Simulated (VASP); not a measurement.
Level of theory: PBE GGA, VASP's PBE PAW potentials (set 64) (plane waves; VASP).

VASP input:

### KPOINTS
```
kpoints
0
gamma
 11 11 11
```

POSCAR:
```
Cu3Au
1.0
  3.7801503259   0.0000000000   0.0000000000
  0.0000000000   3.7801503259   0.0000000000
  0.0000000000   0.0000000000   3.7801503259
Cu Au
3 1
Direct
  0.0000000000   0.5000000000   0.5000000000
  0.5000000000   0.0000000000   0.5000000000
  0.5000000000   0.5000000000   0.0000000000
  0.0000000000   0.0000000000   0.0000000000
```

**INCAR**
```
ISMEAR=1
PREC=Normal
LREAL=.FALSE.   # projection in real space or not
LMAXMIX=6   # l cut-off of mixed one-centre charges
EDIFF=1E-5   # SCF stop (eV)
LCHARG=.FALSE.
LWAVE=.FALSE.
NELM=100   # most electronic steps
SYSTEM=Cu3Au
EDIFFG=-0.03
GGA=PE   # PBE
ENCUT=400   # plane-wave cut-off (eV)
ALGO=Fast   # Davidson, then RMM-DIIS
ISIF=2   # forces and stress, cell fixed
NSW=20   # most ionic steps
SIGMA=0.1
LASPH=.TRUE.   # aspherical one-centre terms
IBRION=2   # conjugate gradients
NELMIN=4
```

POTCAR, in this order: Cu Au (PBE.64 set). Program: vasp_std.

Unless said otherwise, spin-orbit coupling is left out, though it shifts the bands of the heavy elements here.

### Question
What does the run give for the energy per atom (σ→0), band gap (on the k-mesh)?

### Answer

* **energy per atom (σ→0)**: -3.648 eV/atom
* **band gap (on the k-mesh)**: none (metal, semimetal or under 0.01 eV)

### OSZICAR
```
...
RMM:  10    -0.145892393932E+02    0.39824E-01   -0.17039E-01  3000   0.562E+00    0.320E-01
RMM:  11    -0.145946878919E+02   -0.54485E-02   -0.50188E-02  3146   0.153E+00    0.505E-01
RMM:  12    -0.145945155107E+02    0.17238E-03   -0.46849E-03  3092   0.737E-01    0.378E-01
RMM:  13    -0.145933831445E+02    0.11324E-02   -0.26392E-03  3032   0.686E-01    0.174E-01
RMM:  14    -0.145932208251E+02    0.16232E-03   -0.22166E-03  3193   0.426E-01    0.199E-02
RMM:  15    -0.145932563109E+02   -0.35486E-04   -0.35921E-04  3281   0.168E-01    0.268E-02
RMM:  16    -0.145932535282E+02    0.27827E-05   -0.70232E-05  2405   0.986E-02
   1 F= -.14593254E+02 E0= -.14592889E+02  d E =-.145933E+02
```

The compound is Cu3Au in the L1_2 structure. It was relaxed first.
